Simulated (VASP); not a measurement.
VASP runs on Co (hcp) share one base input (PBE GGA, plane waves, VASP's PBE PAW potentials (set 64)) and change the settings named in each case.

File POSCAR:
```
Co
1
    1.2679730000    -2.1792760000     0.0000000000
    1.2679730000     2.1792760000     0.0000000000
    0.0000000000     0.0000000000     3.9993650000
Co
2
Direct
  0.3333330000   0.6666670000   0.2500000000
  0.6940680000   0.3607340000   0.7500000000
```

### INCAR
```
SYSTEM = Co
PREC = Accurate
ENCUT = 400
EDIFF = 1E-6
NELM = 100
ALGO = Normal
LREAL = .FALSE.
LASPH = .TRUE.
ISMEAR = 1
SIGMA = 0.1
GGA = PE
LMAXMIX = 4
ISPIN = 2
MAGMOM = 1.8 1.8
LORBIT = 10
LWAVE = .FALSE.
LCHARG = .FALSE.
ISIF = 2
```

### KPOINTS
```
K-points
0
Gamma
15 15 8
0 0 0
```

POTCAR, in this order: Co (PBE.64 set). Program: vasp_std.

| change | E(σ→0) (eV/atom) | pressure (GPa) | largest force (eV/Å) | moment (μB per two-atom cell) | −TS (eV per two-atom cell) | irreducible k-points |
|---|---|---|---|---|---|---|
| base run | -7.0288 | -4.33 | 0.171 | 3.26 | 0.0000 | 565 |
| KGAMMA = .TRUE., KSPACING = 0.6, KPOINTS file removed | -7.0115 | -2.01 | 0.172 | 3.58 | 0.0028 | 26 |
| KGAMMA = .TRUE., KSPACING = 0.4, KPOINTS file removed | -7.0336 | -5.03 | 0.203 | 3.18 | -0.0005 | 102 |
| KGAMMA = .FALSE., KSPACING = 0.3, KPOINTS file removed | -7.0270 | -5.08 | 0.171 | 3.17 | -0.0004 | 150 |
| KGAMMA = .FALSE., KSPACING = 0.25, KPOINTS file removed | -7.0280 | -4.52 | 0.166 | 3.24 | -0.0005 | 288 |
| KGAMMA = .TRUE., KSPACING = 0.5, KPOINTS file removed | -7.0376 | -5.34 | 0.202 | 3.16 | 0.0003 | 60 |

Left out are runs that ran out of time, are held back, or changed the cell or the kind of run, fixed moments of cells without a moment, rows past the twelfth, gaps on odd meshes, pressures of charged cells and columns that move by less than the noise.

The compound is Co in the hcp structure. The cell was not relaxed at this level, it is distorted from the ideal structure. The spin order is the one that the start imposed; others were not tried in this run.
